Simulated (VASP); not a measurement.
VASP runs on InPd (space group Pm-3m) share one base input (PBE GGA, plane waves, VASP's PBE PAW potentials (set 64)) and change the settings named in each case.

**KPOINTS**
```
Regular mesh
0
Gamma
 13 13 13
0 0 0
```

**POSCAR**
```
InPd
1
    3.2980550000     0.0000000000     0.0000000000
    0.0000000000     3.2980550000     0.0000000000
    0.0000000000     0.0000000000     3.2980550000
In Pd
1 1
Direct
  0.0000000000   0.0000000000   0.0000000000
  0.5000000000   0.5000000000   0.5000000000
```

INCAR:
```
# general
SYSTEM  = InPd
PREC    = Accurate
ENCUT   = 300
LREAL   = .FALSE.
LASPH   = .TRUE.

# electronic loop
EDIFF   = 1E-6
NELM    = 100
ALGO    = Normal
LMAXMIX = 4

# smearing
ISMEAR  = 0
SIGMA   = 0.2

# functional
GGA     = PE

# ions
ISIF    = 2

# output
LWAVE   = .FALSE.
LCHARG  = .FALSE.
```

POTCAR, in this order: In_d Pd (PBE.64 set). Program: vasp_std.

```tsv
change	E(σ→0) (eV/atom)	pressure (GPa)	−TS (eV)
base run	-4.3748	0.44	-0.0162
GGA removed, POTCAR In_d Pd (LDA.64 set)	…	…	…
GGA_COMPAT = .FALSE., LNONCOLLINEAR = .TRUE., LSORBIT = .TRUE., MAGMOM = 0.0 0.0 0.0 0.0 0.0 0.0, program vasp_ncl	-4.4078	0.38	-0.0163
KPOINTS 6×6×6 Γ-centred mesh	-4.3605	0.57	-0.0202
```

Q: Some entries are withheld; supply them.

A: 
- GGA removed, POTCAR In_d Pd (LDA.64 set), E(σ→0) (eV/atom): -5.3647
- GGA removed, POTCAR In_d Pd (LDA.64 set), pressure (GPa): -9.36
- GGA removed, POTCAR In_d Pd (LDA.64 set), −TS (eV): -0.0164

Energies of different potentials or functionals have different zeros.

The structure comes from a computed database's InPd entry; how it stands against other phases isn't given here. The cell was not relaxed at this level, its lattice was scaled by up to 2.5 %. The electron count is odd and the run is not spin-polarised, which forces a metal.
